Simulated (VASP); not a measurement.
Given:

```
CELL_PARAMETERS angstrom
      3.08051     0.00000     0.00000
     -1.54025     2.66780     0.00000
      0.00000     0.00000    10.08480
ATOMIC_POSITIONS crystal
  Si 0.00201 0.99820 0.99678
  Si 0.98970 0.98414 0.49889
  Si 0.65090 0.33294 0.74823
  Si 0.32967 0.65021 0.24104
  C  0.00960 0.02174 0.81323
  C  0.01166 0.01774 0.31435
  C  0.67062 0.32116 0.56385
  C  0.33582 0.67388 0.07490
```

Level of theory: PBE GGA, VASP's PBE PAW potentials (set 64) (plane waves; VASP). Run with 400 eV cut-off, 8×8×2 Γ-centred mesh, Gaussian smearing of 0.050 eV, potentials Si C.

At this cut-off the stress carries a Pulay error, which pulls relaxed volumes low.

Question: What does the run give for the energy per atom (σ→0), pressure?

Answer: 
```yaml
energy per atom (σ→0): -7.427 eV/atom
pressure: 42.6 kbar
```

The absolute energy has meaning only against runs of the same code, potentials and settings.

The structure was generated: SiC was put into an ordered model structure, which need not be its known phase. The cell was not relaxed at this level, atoms are displaced from their ideal sites.
